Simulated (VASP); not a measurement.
A cell of CdS (wurtzite) near equilibrium:

```
CELL_PARAMETERS angstrom
      2.06295    -3.57314     0.00000
      2.06295     3.57314     0.00000
      0.00000     0.00000     6.70342
ATOMIC_POSITIONS crystal
  Cd 0.66667 0.33333 0.50002
  Cd 0.33333 0.66667 0.00002
  S  0.66667 0.33333 0.87698
  S  0.33333 0.66667 0.37698
```

All values below come from PBEsol GGA, VASP's PBE PAW potentials (set 64) (plane waves; VASP).

```
run               ΔE (meV/atom)    σxx    σyy    σzz  largest shear component, with its sign (GPa)  gap (eV)
----------------  -------------  -----  -----  -----  --------------------------------------------  --------
as it is                    0.0   0.37   0.37   0.41                                          0.00      1.10
after one change           29.2  -4.19  -4.19  -4.15                                          0.00      0.90
```
Stress is in GPa, positive when the cell is compressed; gaps are those on the k-mesh, and 0.00 means metallic.

Problem. Name the change that produced these shifts.
A) biaxial strain of +1.0 % in the yz plane
B) biaxial strain of +0.5 % in the yz plane with the ions relaxed
C) isotropic strain of +3.0 %

Solution. C, isotropic strain of +3.0 %

The compound is CdS in the wurtzite structure.
